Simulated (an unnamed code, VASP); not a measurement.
# Cross-check of TiW (W-Ti-Ti-W stack, (111) layers) between VASP and the unnamed code, part 2 of 3

Aim: how closely do two programs agree when they are given the same cell, functional and k mesh? The cell is taken from a series of runs on this material, whose earlier steps may have relaxed, scaled, displaced or heated it; both programs get it as it stands.

VASP 6.6.1 and the unnamed code.

So far: The starting structure; VASP: zone-centre phonons, PBEsol.

### 2. VASP: zone-centre phonons, PBEsol (continued)

Level of this step: PBEsol; plane waves and PAW (W, Ti_sv) (VASP).

OUTCAR, selected parts (step 2):

```text
ion  position               nearest neighbor table
   1  0.000  0.000  0.144-   3 2.88   3 2.88   3 2.88
   2  0.000  0.000  0.332-   4 2.88   4 2.88   4 2.88
   3  0.333  0.667  0.207-   4 2.84   4 2.84   4 2.84   1 2.88   1 2.88   1 2.88
   4  0.667  0.333  0.269-   3 2.84   3 2.84   3 2.84   2 2.88   2 2.88   2 2.88

  LATTYP: Found a hexagonal cell.
 ALAT       =     2.7260366573
 C/A-ratio  =    13.9829452356

 Subroutine GETGRP returns: Found 12 space group operations
 (whereof  6 operations were pure point group operations)

The static configuration has the point symmetry C_3v.
 The point group associated with its full space group is D_3d.

 Found      7 irreducible k-points:

   k-points           NKPTS =      7   k-points in BZ     NKDIM =      7   number of bands    NBANDS=     24

   dimension x,y,z NGX =    24 NGY =   24 NGZ =  320
   dimension x,y,z NGXF=    48 NGYF=   48 NGZF=  640

   ENCUT  =  600.0 eV  44.10 Ry    6.64 a.u.   5.44  5.44 76.13*2*pi/ulx,y,z

   NELECT =      36.0000    total number of electrons

 k-points in reciprocal lattice and weights: Automatic mesh
   0.00000000  0.00000000  0.00000000       0.028
   0.16666667  0.00000000  0.00000000       0.167
   0.33333333  0.00000000  0.00000000       0.167
   0.50000000  0.00000000  0.00000000       0.083
   0.16666667  0.16666667  0.00000000       0.167
   0.33333333  0.16666667  0.00000000       0.333
   0.33333333  0.33333333  0.00000000       0.056

 average (electrostatic) potential at core
       1 -46.8003       2 -46.8003       3 -81.9072       4 -81.9072

  Total       -0.4450832     -0.4450832     -0.4876077     -0.0000000      0.0000000      0.0000000
  in kB       -2.9068822     -2.9068822     -3.1846140     -0.0000000      0.0000000      0.0000000
  external PRESSURE =      -2.9994595 kB  Pullay stress =       0.0000000 kB

  energy-cutoff  :      600.00
  volume of cell :      245.32
      direct lattice vectors                 reciprocal lattice vectors
     2.726036657  0.000002693  0.000000000     0.366832716  0.211791450  0.000000000
    -1.363020660  2.360815651  0.000000000    -0.000000418  0.423582176  0.000000000
     0.000000000  0.000000000 38.118021289     0.000000000  0.000000000  0.026234310

 POSITION                                       TOTAL-FORCE (eV/Angst)
 -----------------------------------------------------------------------------------
      0.00000      0.00000      5.48740        -0.000000     -0.000000      0.056235
      0.00000      0.00000     12.67161        -0.000000      0.000000     -0.056235
     -0.00000      1.57388      7.89600         0.000000      0.000000      0.028462
      1.36302      0.78694     10.26301         0.000000     -0.000000     -0.028462
 -----------------------------------------------------------------------------------
    total drift:                               -0.000000     -0.000000     -0.000016

 Eigenvectors and eigenvalues of the dynamical matrix
 ----------------------------------------------------

   1 f  =    7.070789 THz    44.427078 2PiTHz  235.856137 cm-1    29.242421 meV
             X         Y         Z           dx          dy          dz
      0.000000  0.000000  5.487403    -0.000000   -0.000000    0.184476
      0.000000  0.000000 12.671607    -0.000000   -0.000000   -0.184476
     -0.000002  1.573878  7.895998     0.000000    0.000000   -0.682619
      1.363018  0.786940 10.263012    -0.000000   -0.000000    0.682619

   2 f  =    5.754233 THz    36.154914 2PiTHz  191.940564 cm-1    23.797586 meV
             X         Y         Z           dx          dy          dz
      0.000000  0.000000  5.487403    -0.000000   -0.000000    0.322224
      0.000000  0.000000 12.671607    -0.000000   -0.000000    0.322224
     -0.000002  1.573878  7.895998     0.000000    0.000000   -0.629421
      1.363018  0.786940 10.263012    -0.000000   -0.000000   -0.629421

   3 f  =    2.174596 THz    13.663388 2PiTHz   72.536705 cm-1     8.993401 meV
             X         Y         Z           dx          dy          dz
      0.000000  0.000000  5.487403     0.177813    0.083517    0.000000
      0.000000  0.000000 12.671607    -0.177813   -0.083517   -0.000000
     -0.000002  1.573878  7.895998     0.614828    0.288780    0.000000
      1.363018  0.786940 10.263012    -0.614828   -0.288780   -0.000000

   4 f  =    2.174596 THz    13.663388 2PiTHz   72.536705 cm-1     8.993401 meV
             X         Y         Z           dx          dy          dz
      0.000000  0.000000  5.487403    -0.083517    0.177813    0.000000
      0.000000  0.000000 12.671607     0.083517   -0.177813   -0.000000
     -0.000002  1.573878  7.895998    -0.288780    0.614828    0.000000
      1.363018  0.786940 10.263012     0.288780   -0.614828   -0.000000

   5 f  =    1.806577 THz    11.351055 2PiTHz   60.260908 cm-1     7.471397 meV
             X         Y         Z           dx          dy          dz
      0.000000  0.000000  5.487403     0.000000    0.000000   -0.682619
      0.000000  0.000000 12.671607    -0.000000   -0.000000    0.682619
     -0.000002  1.573878  7.895998     0.000000    0.000000   -0.184476
      1.363018  0.786940 10.263012    -0.000000   -0.000000    0.184476

   6 f  =    0.002644 THz     0.016610 2PiTHz    0.088182 cm-1     0.010933 meV
             X         Y         Z           dx          dy          dz
      0.000000  0.000000  5.487403    -0.344822   -0.526659    0.000000
      0.000000  0.000000 12.671607    -0.344822   -0.526659    0.000000
     -0.000002  1.573878  7.895998    -0.176419   -0.269451    0.000000
      1.363018  0.786940 10.263012    -0.176419   -0.269451    0.000000

   7 f  =    0.002644 THz     0.016610 2PiTHz    0.088182 cm-1     0.010933 meV
             X         Y         Z           dx          dy          dz
      0.000000  0.000000  5.487403     0.526659   -0.344822   -0.000000
      0.000000  0.000000 12.671607     0.526659   -0.344822   -0.000000
     -0.000002  1.573878  7.895998     0.269451   -0.176419   -0.000000
      1.363018  0.786940 10.263012     0.269451   -0.176419   -0.000000

   8 f/i=    0.007365 THz     0.046278 2PiTHz    0.245682 cm-1     0.030461 meV
             X         Y         Z           dx          dy          dz
      0.000000  0.000000  5.487403    -0.000000    0.000000   -0.629421
      0.000000  0.000000 12.671607    -0.000000    0.000000   -0.629421
     -0.000002  1.573878  7.895998    -0.000000    0.000000   -0.322224
      1.363018  0.786940 10.263012    -0.000000    0.000000   -0.322224

   9 f/i=    1.138314 THz     7.152237 2PiTHz   37.970063 cm-1     4.707686 meV
             X         Y         Z           dx          dy          dz
      0.000000  0.000000  5.487403    -0.288784    0.614826   -0.000000
      0.000000  0.000000 12.671607     0.288784   -0.614826   -0.000000
     -0.000002  1.573878  7.895998     0.083518   -0.177813    0.000000
      1.363018  0.786940 10.263012    -0.083518    0.177813   -0.000000

  10 f/i=    1.138314 THz     7.152237 2PiTHz   37.970063 cm-1     4.707686 meV
             X         Y         Z           dx          dy          dz
      0.000000  0.000000  5.487403    -0.614826   -0.288784   -0.000000
      0.000000  0.000000 12.671607     0.614826    0.288784   -0.000000
     -0.000002  1.573878  7.895998     0.177813    0.083518   -0.000000
      1.363018  0.786940 10.263012    -0.177813   -0.083518   -0.000000

  11 f/i=    2.563299 THz    16.105685 2PiTHz   85.502462 cm-1    10.600949 meV
             X         Y         Z           dx          dy          dz
      0.000000  0.000000  5.487403     0.136922   -0.291514    0.000000
      0.000000  0.000000 12.671607     0.136922   -0.291514   -0.000000
     -0.000002  1.573878  7.895998    -0.267622    0.569781    0.000000
      1.363018  0.786940 10.263012    -0.267622    0.569781   -0.000000

  12 f/i=    2.563299 THz    16.105685 2PiTHz   85.502462 cm-1    10.600949 meV
             X         Y         Z           dx          dy          dz
      0.000000  0.000000  5.487403     0.291514    0.136922   -0.000000
      0.000000  0.000000 12.671607     0.291514    0.136922    0.000000
     -0.000002  1.573878  7.895998    -0.569781   -0.267622   -0.000000
      1.363018  0.786940 10.263012    -0.569781   -0.267622    0.000000

 ELASTIC MODULI CONTR FROM IONIC RELAXATION (kBar)
 Direction    XX          YY          ZZ          XY          YZ          ZX
 --------------------------------------------------------------------------------
 XX        -246.7769   -233.3794   -337.9325     -0.0000    -23.9606      0.0000
 YY        -233.3794   -246.7769   -337.9325     -0.0000     23.9606     -0.0000
 ZZ        -337.9325   -337.9325   -494.8664     -0.0000      0.0000      0.0000
 XY          -0.0000     -0.0000     -0.0000     -6.6987     -0.0001    -12.8292
 YZ         -23.9606     23.9606      0.0000     -0.0001    -85.7042     -0.0000
 ZX           0.0000     -0.0000      0.0000    -12.8292     -0.0000    -24.5701
 --------------------------------------------------------------------------------
```

(Part 2 of 3 ends here.)

[Lines on the potential files, build, host, timing and source positions are cut from VASP's logs without a mark.]

[Logs are printed without paths, hosts, clocks, repeated set-up lines and the standing remarks that a program may print on its own settings, such as how far it seeks lower states.]

[Hosts, paths, dates, database ids (printed as entryN), source tags and the programs' standing remarks are cut or masked in the printed files.]

[VASP runs that did not converge can be left out without a line of their own.]
